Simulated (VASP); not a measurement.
Level of theory: r2SCAN meta-GGA, VASP's PBE PAW potentials (set 64) (plane waves; VASP 6.6.1).

A VASP calculation is set up with these files.

INCAR:
```
SYSTEM = Sn
PREC = Accurate
ENCUT = 500
EDIFF = 1E-6
NELM = 100
ALGO = Normal
LREAL = .FALSE.
LASPH = .TRUE.
ISMEAR = 1
SIGMA = 0.1
METAGGA = R2SCAN
LMIXTAU = .TRUE.
LMAXMIX = 4
LWAVE = .FALSE.
LCHARG = .FALSE.
IBRION = 2
ISIF = 3
NSW = 40
EDIFFG = -0.02
PSTRESS = 50
```

### KPOINTS
```
Automatic mesh
0
Gamma
10 10 10
0 0 0
```

File POSCAR:
```
Sn
1
    0.0000000000     3.2823281962     3.2823281962
    3.2823281962     0.0000000000     3.2823281962
    3.2823281962     3.2823281962     0.0000000000
Sn
2
Direct
  0.0000000000   0.0000000000   0.0000000000
  0.2500000000   0.2500000000   0.2500000000
```

POTCAR, in this order: Sn_d (PBE.64 set). Program: vasp_std.

Energy and stress use the plane-wave basis of the starting cell. Unless said otherwise, spin-orbit coupling is left out, though it shifts the bands of the heavy elements here.

Task: Estimate the energy per atom (σ→0), volume per atom, band gap (on the k-mesh).

Result: 
```json
{
 "energy per atom (σ→0)": "-24.703 eV/atom",
 "band gap (on the k-mesh)": "0.07 eV",
 "volume_per_atom": "32.26 Å³/atom"
}
```

File OSZICAR:
```
...
DAV:   8    -0.494055811096E+02   -0.20544E-02   -0.12809E-03  1708   0.384E-01    0.144E-02
DAV:   9    -0.494056049887E+02   -0.23879E-04   -0.16202E-04  1700   0.135E-01    0.148E-02
DAV:  10    -0.494055959272E+02    0.90615E-05   -0.57540E-06  1812   0.225E-02    0.188E-02
DAV:  11    -0.494056677753E+02   -0.71848E-04   -0.14269E-05  1316   0.399E-02    0.130E-02
DAV:  12    -0.494056715702E+02   -0.37949E-05   -0.19287E-06  1394   0.158E-02    0.793E-03
DAV:  13    -0.494056746837E+02   -0.31135E-05   -0.49757E-07  1136   0.976E-03    0.645E-03
DAV:  14    -0.494056742483E+02    0.43540E-06   -0.55846E-08   846   0.304E-03
   3 F= -.47391853E+02 E0= -.47391839E+02  d E =-.105830E+00
```

The compound is Sn in the diamond structure, grey tin, stable below 13 °C at ambient pressure. This run relaxes it under an external pressure of 5 GPa, where it is no longer the stable form: pressure favours the denser white tin. The small gap is found without spin-orbit coupling; real grey tin at ambient pressure is a zero-gap semimetal. Symmetry was kept, so distortions that lower it aren't found.
